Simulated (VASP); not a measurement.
Set up this calculation in VASP 6.6.1, as the native input.

| Item | Value |
| --- | --- |
| Task | single point |
| Functional | PBE |
| Potentials or basis | VASP PAW PBE potentials, release 64 (Ir, S, Se) |
| Cutoff | 520 eV |
| k mesh | 3 × 4 × 3 |
| Occupations | fermi-dirac, width 0.05 eV |
| Spin | no spin polarisation |
| Dipole correction | no |
| Further INCAR settings | ALGO = Fast; EDIFF = 1e-07; NBANDS = 43 |

The structure of Ir4SeS4 (a cell with a defect) lies in POSCAR:

```
Ir4SeS4
1.0
    5.6077900000      3.2351250000      0.0001650000
   -1.8715150000      3.2390240000     -0.0006480000
    3.7402860000     -0.0027510000      5.8328030000
Ir S Se
4 4 1
Direct
    0.0114031088      0.0106493732      0.0032925884
    0.5159181659      0.4517701428      0.9575032142
    0.2447996101      0.7708186009      0.5159166354
    0.7699041289      0.2125937444      0.4781299363
    0.0593428756      0.6323930196      0.2118460025
    0.5124295950      0.1249784157      0.2573178685
    0.3779530332      0.9040397618      0.7796408443
    1.0257484796      0.2907441731      0.7978569058
    0.8023348617      0.7656951960      0.6941789025
```

The cell was built by a generator and needn't be a form met in nature.

These files were run (other wordings do the same):

INCAR

```
PREC = Accurate
ENCUT = 520
EDIFF = 1E-7
ISMEAR = -1
SIGMA = 0.05
LREAL = F
LASPH = T
NELM = 100
ALGO = Fast
ISIF = 2
LWAVE = F
LCHARG = T
GGA = PE
LELF = T
LVHAR = T
NBANDS = 43
```

KPOINTS

```
Automatic mesh
0
Gamma
  3 4 3
```

Potentials or basis: VASP PAW PBE potentials, release 64 (Ir, S, Se).

Command:

```sh
$ cat potpaw_PBE.64/Ir/POTCAR potpaw_PBE.64/S/POTCAR potpaw_PBE.64/Se/POTCAR > POTCAR
$ mpirun -np 1 vasp_std > vasp.out
```

It gave:

| Quantity | Value |
| --- | --- |
| Pressure | 22.4 GPa |
| Largest force | 9.991 eV/Å |
| Band gap on the k mesh | none (metal or under the smearing width) |

Caveat: the k mesh is coarse (spacing up to 0.44 Å⁻¹), so the values aren't converged; so large a pressure means that the cell lies far from this level's equilibrium, or that cutoff or potentials fall short.

Wall time 88 s on 1 thread of Intel(R) Xeon(R) 6975P-C (Granite Rapids) (shared host), peak memory 0.31 GiB.
